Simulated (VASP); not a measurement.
# SiNi with PBEsol + U: from relaxation to properties, part 4 of 10

What structure does SiNi take at this level, and what are its properties? The start is a cell from a database of measured crystal structures.

VASP 6.6.1; PBEsol, DFT+U (Ni d 4 eV), spin-polarised from a ferromagnetic start; plane waves and PAW (Si, Ni).

Still holding for the runs below: The k-mesh is coarse for a metal. A U on the itinerant d states of such a compound is hard to justify; it moves the bands at the Fermi level.

So far. Step 2 (Full relaxation (PBEsol + U)): It ends with a largest force of 0.004 eV/Å and a pressure of -0.06 GPa. The volume lies -5.9 % from that of the database's start, part of which can be the thermal and zero-point expansion of its experiment. Step 3 (Second relaxation): It ends with a largest force of 0.006 eV/Å and a pressure of 0.01 GPa. The volume moved by only 0.12 %, so the volume is settled.

## (4) Single point with fields (PBEsol + U)

A single point on the relaxed cell gives a clean self-consistent state, with density, ELF and potential written out.

The input, INCAR:

```
SYSTEM = SiNi
PREC = Accurate
ENCUT = 400
EDIFF = 1E-06
NELM = 100
ISMEAR = 0
SIGMA = 0.05
LREAL = .FALSE.
ALGO = Normal
GGA = PS
NBANDS = 43
ISPIN = 2
MAGMOM = 0 0 0 0 1 1 1 1
LDAU = .TRUE.
LDAUTYPE = 2
LDAUL = -1 2
LDAUU = 0 4
LDAUJ = 0 0
LDAUPRINT = 1
LASPH = .TRUE.
LMAXMIX = 4
LORBIT = 11
LWAVE = .FALSE.
LCHARG = .TRUE.
ISIF = 2
LELF = .TRUE.
LVHAR = .TRUE.
```

The input, POSCAR:

```
SiNi
1.0
    5.0365471044      0.0000000000      0.0000000000
    0.0000000000      3.3064241409      0.0000000000
    0.0000000000      0.0000000000      5.4607462501
Si Ni
4 4
Direct
    0.3197511308      0.7500000000      0.0869212313
    0.1802488692      0.2500000000      0.5869212313
    0.8197511308      0.7500000000      0.4130787687
    0.6802488692      0.2500000000      0.9130787687
    0.0098935867      0.2500000000      0.1872423958
    0.4901064133      0.7500000000      0.6872423958
    0.5098935867      0.2500000000      0.3127576042
    0.9901064133      0.7500000000      0.8127576042
```

The input, KPOINTS:

```
Automatic mesh
0
Gamma
5 7 4
0 0 0
```

Potentials, in the order of the species: Si and Ni (PBE family, release 64).

Command:

```bash
mpirun -np 4 vasp_std
```

Log:

```text
[banner, memory and clock lines left out]
running    4 mpi-ranks, on    1 nodes
 distrk:  each k-point on    4 cores,    1 groups
 distr:  one band on    1 cores,    4 groups

 POSCAR found type information on POSCAR SiNi
 POSCAR found :  2 types and       8 ions
 [... a notice as in an earlier step ...]

 LDA part: xc-table for (Slater+PW92), standard interpolation
|                                                                             |
|           W    W    AA    RRRRR   N    N  II  N    N   GGGG   !!!           |
|           W    W   A  A   R    R  NN   N  II  NN   N  G    G  !!!           |
|           W    W  A    A  R    R  N N  N  II  N N  N  G       !!!           |
|           W WW W  AAAAAA  RRRRR   N  N N  II  N  N N  G  GGG   !            |
|           WW  WW  A    A  R   R   N   NN  II  N   NN  G    G                |
|           W    W  A    A  R    R  N    N  II  N    N   GGGG   !!!           |
|                                                                             |
|     The number of bands has been changed from the values supplied in        |
|     The orbitals not found in the WAVECAR file will be initialized with     |
|     random numbers, which is usually adequate. For correlated               |
|     calculations, however, you should redo the groundstate calculation.     |
|     I found NBANDS = 43. Now, NBANDS = 44.                                  |
|                                                                             |

 POSCAR, INCAR and KPOINTS ok, starting setup
 FFT: planning ... GRIDC
 FFT: planning ... GRID_SOFT
 FFT: planning ... GRID
 WAVECAR not read
 entering main loop
       N       E                     dE             d eps       ncg     rms          rms(c)
DAV:   1     0.346049440282E+03    0.34605E+03   -0.19891E+04  6336   0.126E+03
DAV:   2    -0.130027415721E+02   -0.35905E+03   -0.33640E+03  6340   0.297E+02
DAV:   3    -0.455725039698E+02   -0.32570E+02   -0.31311E+02  7072   0.106E+02
DAV:   4    -0.464175743186E+02   -0.84507E+00   -0.84128E+00  7452   0.169E+01
DAV:   5    -0.464381780687E+02   -0.20604E-01   -0.20596E-01  7600   0.240E+00    0.275E+01
DAV:   6    -0.508315792101E+02   -0.43934E+01   -0.54512E+01  7296   0.116E+02    0.244E+01
DAV:   7    -0.427917003032E+02    0.80399E+01   -0.23300E+01  7448   0.766E+01    0.563E+00
DAV:   8    -0.428548840838E+02   -0.63184E-01   -0.15816E+00  8012   0.753E+00    0.342E+00
DAV:   9    -0.427929839184E+02    0.61900E-01   -0.19521E-01  7480   0.567E+00    0.997E-01
DAV:  10    -0.427958867967E+02   -0.29029E-02   -0.18239E-02  9188   0.128E+00    0.485E-01
DAV:  11    -0.427962778584E+02   -0.39106E-03   -0.29589E-03  7360   0.391E-01    0.243E-01
DAV:  12    -0.427964601230E+02   -0.18226E-03   -0.10790E-03  8380   0.425E-01    0.137E-01
DAV:  13    -0.427965694570E+02   -0.10933E-03   -0.28824E-04  7728   0.223E-01    0.321E-02
DAV:  14    -0.427965676369E+02    0.18202E-05   -0.39353E-05  7420   0.570E-02    0.137E-02
DAV:  15    -0.427965677241E+02   -0.87248E-07   -0.36866E-06  5184   0.147E-02
   1 F= -.42796568E+02 E0= -.42796524E+02  d E =-.871189E-04  mag=    -0.0002
```

Wall time 40 s (4 MPI ranks of AMD EPYC 9R45, shared host); peak memory 0.58 GiB; 2.6 min of CPU time.

From OUTCAR (step 4):

```text
  LATTYP: Found a simple orthorhombic cell.
 ALAT       =     3.3064241409
 B/A-ratio  =     1.5232610487
 C/A-ratio  =     1.6515564905

 Found     36 irreducible k-points:

   k-points           NKPTS =     36   k-points in BZ     NKDIM =     36   number of bands    NBANDS=     44

   ENCUT  =  400.0 eV  29.40 Ry    5.42 a.u.   8.21  5.39  8.91*2*pi/ulx,y,z

   NELECT =      56.0000    total number of electrons

atom =   5  type =  2  l = 2

 onsite density matrix

spin component  1

  0.8686  0.0272 -0.0000  0.0000  0.0000
  0.0272  0.8400 -0.0000  0.0000 -0.0000
 -0.0000 -0.0000  0.8843 -0.0189  0.0164
  0.0000  0.0000 -0.0189  0.8804 -0.0163
  0.0000 -0.0000  0.0164 -0.0163  0.8935

spin component  2

 occupancies and eigenvectors

  o =  0.8236  v =  0.0000  0.0000  0.0000  0.0000  0.0000 -0.5173  0.8558 -0.0000  0.0000  0.0000      0.0000  0.0000  0.0000  0.0000  0.0000  0.0000  0.0000  0.0000  0.0000  0.0000
  o =  0.8236  v = -0.5175  0.8557 -0.0000  0.0000  0.0000  0.0000  0.0000  0.0000  0.0000  0.0000      0.0000  0.0000  0.0000  0.0000  0.0000  0.0000  0.0000  0.0000  0.0000  0.0000
  o =  0.8632  v =  0.0000  0.0000  0.0000  0.0000  0.0000  0.0000 -0.0000 -0.6373 -0.7677 -0.0670      0.0000  0.0000  0.0000  0.0000  0.0000  0.0000  0.0000  0.0000  0.0000  0.0000
  o =  0.8632  v =  0.0000 -0.0000 -0.6358 -0.7688 -0.0693  0.0000  0.0000  0.0000  0.0000  0.0000      0.0000  0.0000  0.0000  0.0000  0.0000  0.0000  0.0000  0.0000  0.0000  0.0000
  o =  0.8741  v =  0.0000  0.0000  0.0000  0.0000  0.0000  0.0000 -0.0000 -0.5300  0.3735  0.7614      0.0000  0.0000  0.0000  0.0000  0.0000  0.0000  0.0000  0.0000  0.0000  0.0000
  o =  0.8741  v =  0.0000 -0.0000 -0.5319  0.3712  0.7611  0.0000  0.0000  0.0000  0.0000  0.0000      0.0000  0.0000  0.0000  0.0000  0.0000  0.0000  0.0000  0.0000  0.0000  0.0000
  o =  0.8850  v =  0.0000  0.0000  0.0000  0.0000  0.0000 -0.8558 -0.5173  0.0000 -0.0000 -0.0000      0.0000  0.0000  0.0000  0.0000  0.0000  0.0000  0.0000  0.0000  0.0000  0.0000
  o =  0.8850  v = -0.8557 -0.5175  0.0000 -0.0000 -0.0000  0.0000  0.0000  0.0000  0.0000  0.0000      0.0000  0.0000  0.0000  0.0000  0.0000  0.0000  0.0000  0.0000  0.0000  0.0000
  o =  0.9208  v =  0.0000  0.0000  0.0000  0.0000  0.0000  0.0000  0.0000  0.5594 -0.5208  0.6449      0.0000  0.0000  0.0000  0.0000  0.0000  0.0000  0.0000  0.0000  0.0000  0.0000
  o =  0.9209  v =  0.0000  0.0000  0.5593 -0.5208  0.6449  0.0000  0.0000  0.0000  0.0000  0.0000      0.0000  0.0000  0.0000  0.0000  0.0000  0.0000  0.0000  0.0000  0.0000  0.0000

atom =   6  type =  2  l = 2

 onsite density matrix

spin component  1

  0.8686 -0.0272  0.0000  0.0000  0.0000
 -0.0272  0.8400 -0.0000 -0.0000  0.0000
  0.0000 -0.0000  0.8843  0.0189  0.0164
  0.0000 -0.0000  0.0189  0.8804  0.0163
  0.0000  0.0000  0.0164  0.0163  0.8935

spin component  2

 occupancies and eigenvectors

  o =  0.8236  v =  0.0000  0.0000  0.0000  0.0000  0.0000  0.5173  0.8558 -0.0000 -0.0000 -0.0000      0.0000  0.0000  0.0000  0.0000  0.0000  0.0000  0.0000  0.0000  0.0000  0.0000
  o =  0.8236  v =  0.5175  0.8557 -0.0000 -0.0000 -0.0000  0.0000  0.0000  0.0000  0.0000  0.0000      0.0000  0.0000  0.0000  0.0000  0.0000  0.0000  0.0000  0.0000  0.0000  0.0000
  o =  0.8632  v =  0.0000  0.0000  0.0000  0.0000  0.0000  0.0000 -0.0000 -0.6373  0.7677 -0.0670      0.0000  0.0000  0.0000  0.0000  0.0000  0.0000  0.0000  0.0000  0.0000  0.0000
  o =  0.8632  v =  0.0000 -0.0000 -0.6358  0.7688 -0.0693  0.0000  0.0000  0.0000  0.0000  0.0000      0.0000  0.0000  0.0000  0.0000  0.0000  0.0000  0.0000  0.0000  0.0000  0.0000
  o =  0.8741  v =  0.0000  0.0000  0.0000  0.0000  0.0000  0.0000 -0.0000  0.5300  0.3735 -0.7614      0.0000  0.0000  0.0000  0.0000  0.0000  0.0000  0.0000  0.0000  0.0000  0.0000
  o =  0.8741  v =  0.0000 -0.0000  0.5319  0.3712 -0.7611  0.0000  0.0000  0.0000  0.0000  0.0000      0.0000  0.0000  0.0000  0.0000  0.0000  0.0000  0.0000  0.0000  0.0000  0.0000
  o =  0.8850  v =  0.0000  0.0000  0.0000  0.0000  0.0000 -0.8558  0.5173 -0.0000 -0.0000 -0.0000      0.0000  0.0000  0.0000  0.0000  0.0000  0.0000  0.0000  0.0000  0.0000  0.0000
  o =  0.8850  v = -0.8557  0.5175 -0.0000 -0.0000 -0.0000  0.0000  0.0000  0.0000  0.0000  0.0000      0.0000  0.0000  0.0000  0.0000  0.0000  0.0000  0.0000  0.0000  0.0000  0.0000
  o =  0.9208  v =  0.0000  0.0000  0.0000  0.0000  0.0000  0.0000  0.0000  0.5594  0.5208  0.6449      0.0000  0.0000  0.0000  0.0000  0.0000  0.0000  0.0000  0.0000  0.0000  0.0000
  o =  0.9209  v =  0.0000  0.0000  0.5593  0.5208  0.6449  0.0000  0.0000  0.0000  0.0000  0.0000      0.0000  0.0000  0.0000  0.0000  0.0000  0.0000  0.0000  0.0000  0.0000  0.0000

atom =   7  type =  2  l = 2

 onsite density matrix

spin component  1

  0.8686 -0.0272  0.0000  0.0000  0.0000
 -0.0272  0.8400 -0.0000 -0.0000 -0.0000
  0.0000 -0.0000  0.8843  0.0189  0.0164
  0.0000 -0.0000  0.0189  0.8804  0.0163
  0.0000 -0.0000  0.0164  0.0163  0.8935

spin component  2

 occupancies and eigenvectors

atom =   8  type =  2  l = 2

 onsite density matrix

spin component  1

  0.8686  0.0272 -0.0000  0.0000 -0.0000
  0.0272  0.8400 -0.0000 -0.0000  0.0000
 -0.0000 -0.0000  0.8843 -0.0189  0.0164
  0.0000 -0.0000 -0.0189  0.8804 -0.0163
 -0.0000  0.0000  0.0164 -0.0163  0.8935

[...]
o =  0.8632  v =  0.0000  0.0000  0.0000  0.0000  0.0000  0.0000  0.0000  0.6373  0.7677  0.0670      0.0000  0.0000  0.0000  0.0000  0.0000  0.0000  0.0000  0.0000  0.0000  0.0000
  o =  0.8632  v =  0.0000  0.0000  0.6358  0.7688  0.0693  0.0000  0.0000  0.0000  0.0000  0.0000      0.0000  0.0000  0.0000  0.0000  0.0000  0.0000  0.0000  0.0000  0.0000  0.0000
  o =  0.8741  v =  0.0000  0.0000  0.0000  0.0000  0.0000  0.0000  0.0000 -0.5300  0.3735  0.7614      0.0000  0.0000  0.0000  0.0000  0.0000  0.0000  0.0000  0.0000  0.0000  0.0000
  o =  0.8741  v =  0.0000  0.0000 -0.5319  0.3712  0.7611  0.0000  0.0000  0.0000  0.0000  0.0000      0.0000  0.0000  0.0000  0.0000  0.0000  0.0000  0.0000  0.0000  0.0000  0.0000
  o =  0.8850  v =  0.0000  0.0000  0.0000  0.0000  0.0000 -0.8558 -0.5173  0.0000 -0.0000  0.0000      0.0000  0.0000  0.0000  0.0000  0.0000  0.0000  0.0000  0.0000  0.0000  0.0000
  o =  0.8850  v = -0.8557 -0.5175  0.0000 -0.0000  0.0000  0.0000  0.0000  0.0000  0.0000  0.0000      0.0000  0.0000  0.0000  0.0000  0.0000  0.0000  0.0000  0.0000  0.0000  0.0000
  o =  0.9208  v =  0.0000  0.0000  0.0000  0.0000  0.0000  0.0000  0.0000  0.5594 -0.5208  0.6449      0.0000  0.0000  0.0000  0.0000  0.0000  0.0000  0.0000  0.0000  0.0000  0.0000
  o =  0.9209  v =  0.0000  0.0000  0.5593 -0.5208  0.6449  0.0000  0.0000  0.0000  0.0000  0.0000      0.0000  0.0000  0.0000  0.0000  0.0000  0.0000  0.0000  0.0000  0.0000  0.0000

 E-fermi :  10.9101

 spin component 1
 k-point     1 :       0.0000    0.0000    0.0000
  band No.  band energies     occupation
    ...
     24       8.3714      1.00000
     25       8.9480      1.00000
     26       9.4792      1.00000
     27       9.7517      1.00000
     28       9.8902      1.00000
     29      11.6002      0.00000
     30      12.3108      0.00000
     31      14.5621      0.00000
     32      15.1154      0.00000
     33      15.1500      0.00000
    ...

 k-point     2 :       0.2000    0.0000    0.0000
  band No.  band energies     occupation
    ...
     24       8.4375      1.00000
     25       8.7166      1.00000
     26       9.1515      1.00000
     27       9.9062      1.00000
     28      10.3971      1.00000
     29      12.7848      0.00000
     30      12.8523      0.00000
     31      14.0886      0.00000
     32      15.1286      0.00000
     33      15.3896      0.00000
    ...

 k-point     3 :       0.4000    0.0000    0.0000
  band No.  band energies     occupation
    ...
     22       8.1564      1.00000
     23       8.4078      1.00000
     24       8.4477      1.00000
     25       8.4622      1.00000
     26       8.6341      1.00000
     27      11.1693      0.00000
     28      11.5038      0.00000
     29      12.8465      0.00000
     30      13.0135      0.00000
     31      14.8107      0.00000
    ...

 k-point     4 :       0.0000    0.1429    0.0000
  band No.  band energies     occupation
    ...
     24       8.4837      1.00000
     25       9.0518      1.00000
     26       9.4205      1.00000
     27       9.5068      1.00000
     28       9.9213      1.00000
     29      11.5720      0.00000
     30      12.4948      0.00000
     31      12.7414      0.00000
     32      13.6137      0.00000
     33      14.8777      0.00000
    ...

  Total       -0.0271331     -0.0179513     -0.0419020      0.0000000      0.0000000      0.0000000
  in kB       -0.4780426     -0.3162744     -0.7382476      0.0000000      0.0000000      0.0000000
  external PRESSURE =      -0.5108548 kB  Pullay stress =       0.0000000 kB

  energy-cutoff  :      400.00
  volume of cell :       90.94
      direct lattice vectors                 reciprocal lattice vectors
     5.036547104  0.000000000  0.000000000     0.198548724  0.000000000  0.000000000
     0.000000000  3.306424141  0.000000000     0.000000000  0.302441537  0.000000000
     0.000000000  0.000000000  5.460746250     0.000000000  0.000000000  0.183125154

 POSITION                                       TOTAL-FORCE (eV/Angst)
 -----------------------------------------------------------------------------------
      1.61044      2.47982      0.47465         0.002264      0.000000      0.005073
      0.90783      0.82661      3.20503        -0.002264     -0.000000      0.005073
      4.12872      2.47982      2.25572         0.002264     -0.000000     -0.005073
      3.42611      0.82661      4.98609        -0.002264     -0.000000     -0.005073
      0.04983      0.82661      1.02248         0.003512     -0.000000     -0.004608
      2.46844      2.47982      3.75286        -0.003512      0.000000     -0.004608
      2.56810      0.82661      1.70789         0.003512     -0.000000      0.004608
      4.98672      2.47982      4.43826        -0.003512      0.000000      0.004608
 -----------------------------------------------------------------------------------
    total drift:                                0.000000      0.000000      0.000000

  FREE ENERGIE OF THE ION-ELECTRON SYSTEM (eV)
  ---------------------------------------------------
  free  energy   TOTEN  =       -42.7965677241 eV

  energy  without entropy=      -42.7964806052  energy(sigma->0) =      -42.79652416

 total charge
# of ion       s       p       d       tot
------------------------------------------
    1        0.763   0.864   0.000   1.627
    2        0.763   0.864   0.000   1.627
    3        0.763   0.864   0.000   1.627
    4        0.763   0.864   0.000   1.627
    5        0.518   0.685   8.695   9.898
    6        0.518   0.685   8.695   9.898
    7        0.518   0.685   8.695   9.898
    8        0.518   0.685   8.695   9.898
--------------------------------------------------
tot          5.124   6.195  34.782  46.101

 magnetization (x)
# of ion       s       p       d       tot
------------------------------------------
    1        0.000  -0.000   0.000  -0.000
    2        0.000  -0.000   0.000  -0.000
    3        0.000  -0.000   0.000  -0.000
    4        0.000  -0.000   0.000  -0.000
    5       -0.000  -0.000   0.000   0.000
    6       -0.000  -0.000   0.000   0.000
    7       -0.000  -0.000   0.000   0.000
    8       -0.000  -0.000   0.000   0.000
--------------------------------------------------
tot         -0.000  -0.000   0.000   0.000

[... 4 parts as in an earlier step ...]

[... 10 further parts left out ...]
```

With spin, VASP writes an ELF for each channel.

Numbers from this step:

| Item | Value |
| --- | --- |
| SCF cycles | 15 |
| bands | 44 |
| pressure | -0.05109 GPa |

Valence electrons inside each PAW sphere by angular momentum. Sphere charges, by row:

```csv
atom,s (e),p (e),d (e),tot (e)
Si1,0.763,0.864,0,1.627
Si2,0.763,0.864,0,1.627
Si3,0.763,0.864,0,1.627
Si4,0.763,0.864,0,1.627
Ni5,0.518,0.685,8.695,9.898
Ni6,0.518,0.685,8.695,9.898
Ni7,0.518,0.685,8.695,9.898
Ni8,0.518,0.685,8.695,9.898
```

Electrostatic potential energy in the ac plane at fractional y = 0.250, with atoms of Si and Ni within 0.2 Å of it. With pseudopotentials it is smooth inside the atoms' cores, unlike the true potential.

Ten even steps from '_' (-92 eV) to '@' (2 eV), each cell a mean:
```
@@@@@@@@@@@@@@##::____++%%@@
@@@@@@@@@@@@@@##::____++%%@@
@@@@@@@@@@@@@@%%**--==##@@@@
@@%%%%%%@@@@@@@@%%%%%%@@@@@@
%%**--==##@@@@@@@@@@@@@@@@@@
##::____++%%@@@@@@@@@@@@@@@@
##--____++%%@@@@@@@@@@@@@@@@
%%**==++##@@@@@@@@@@@@@@@@@@
@@@@%%%%@@%%**++##@@@@@@@@@@
%%%%@@@@@@##::__--%%@@@@@@@@
==**%%@@@@##::__--##@@@@%%**
__--##@@@@%%**==**%%@@@@##::
__--%%@@@@@@@@%%%%@@@@@@##::
++##@@@@@@@@@@@@%%%%%%@@%%**
@@@@@@@@@@@@@@%%**==++##@@@@
```
Columns run along a (5.0 Å; values clipped at the 3rd and 97th percentile), rows up along c (5.5 Å). Atoms in or near the plane, at fractional coordinates: Si at (0.18, 0.59), Si at (0.68, 0.91), Ni at (0.01, 0.19), Ni at (0.51, 0.31).

ELF of down spins in the ac plane at fractional y = 0.250, with atoms of Si and Ni within 0.2 Å of it. It is the smooth field of the valence electrons, not physical close to the nuclei.

Ten even steps from '0' (0.00) to '9' (0.68), each cell a mean:
```
32211257413896
33211257523796
45543358855775
78766557876655
88557754553335
75237963321125
74238963221125
89789742222235
79997410233445
44564200023433
11343200023331
00233311134320
00234334566420
12334457999741
22222358978974
```
Columns run along a (5.0 Å), rows up along c (5.5 Å). Atoms in or near the plane, at fractional coordinates: Si at (0.18, 0.59), Si at (0.68, 0.91), Ni at (0.01, 0.19), Ni at (0.51, 0.31).

Valence density in the ac plane at fractional y = 0.250, with atoms of Si and Ni within 0.2 Å of it. It is the smooth field of the valence electrons, not physical close to the nuclei.

Ten steps, logarithmic in the rise over the least value, from '_' (0 e/Å³) to '@' (11 e/Å³), each cell a mean:
```
::::........::--::__..----::
::..........::--::__..----::
::::::::....::----::::--::::
::::::::::::::::::::::::::::
----::::--::::::::::::....::
--::__..----::::..........::
--::__..----::::::........::
------------------::....::::
----------==**##**--::::::::
==--------++%%@@%%++--::----
%%**==----++@@@@%%++----==##
@@%%++----==**##**==----**@@
@@%%++--::----==--------++%%
##**--::::::::----------==**
----::....::::--------------
```
Columns run along a (5.0 Å), rows up along c (5.5 Å). Atoms in or near the plane, at fractional coordinates: Si at (0.18, 0.59), Si at (0.68, 0.91), Ni at (0.01, 0.19), Ni at (0.51, 0.31).

In this run the pressure is -0.05 GPa, small enough to go on; single stress components reach 0.07 GPa.

[end of part 4 of 10]

[Lines on the potential files, build, host, timing and source positions are cut from VASP's logs without a mark.]

[Logs are printed without paths, hosts, clocks, repeated set-up lines and the standing remarks that a program may print on its own settings, such as how far it seeks lower states.]

[Hosts, paths, dates, database ids (printed as entryN), source tags and the programs' standing remarks are cut or masked in the printed files.]

[A measured line is paired with the nearest computed mode of its activity, which favours agreement.]

[In band tables of VASP the shares of atoms and orbitals are scaled to a sum of 1 inside the atoms' spheres.]
